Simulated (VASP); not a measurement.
Method: PBE GGA, VASP's PBE PAW potentials (set 64) (plane waves; VASP).

Input for VASP

INCAR:
```
! general
SYSTEM  = LiI
PREC    = Accurate
ENCUT   = 530   ! plane-wave cut-off (eV)
LREAL   = .FALSE.   ! projection in real space or not
LASPH   = .TRUE.

! electronic loop
EDIFF   = 1E-6   ! SCF stop (eV)
NELM    = 100   ! most electronic steps
ALGO    = Normal
LMAXMIX = 4   ! l cut-off of mixed one-centre charges

! smearing
ISMEAR  = 0   ! Gaussian
SIGMA   = 0.05

! functional
GGA     = PE   ! PBE

! ions
IBRION  = 2
NSW     = 60   ! most ionic steps
ISIF    = 3
EDIFFG  = -0.01   ! ionic stop

! output
LWAVE   = .FALSE.
LCHARG  = .FALSE.
```

**KPOINTS**
```
Automatic mesh
0
Gamma
7 7 7
0 0 0
```

File POSCAR:
```
LiI
1
    0.0000000000     3.0100000000     3.0100000000
    3.0100000000     0.0000000000     3.0100000000
    3.0100000000     3.0100000000     0.0000000000
Li I
1 1
Direct
  0.0000000000   0.0000000000   0.0000000000
  0.5000000000   0.5000000000   0.5000000000
```

POTCAR, in this order: Li_sv I (PBE.64 set). Program: vasp_std.

**Question.** What will the output report for the number of irreducible k-points (NKPTS), largest plane-wave count, number of space-group operations, FFT grid (NGX, NGY, NGZ)?

**Answer.** 
The number of irreducible k-points (NKPTS) is 20 and the largest plane-wave count comes out as 1525. The number of space-group operations is 48. The FFT grid (NGX, NGY, NGZ) is 32 × 32 × 32.

The compound is LiI in the rock salt structure. The run relaxes the cell and stops after one ionic step, as the starting cell already meets the stop criterion.
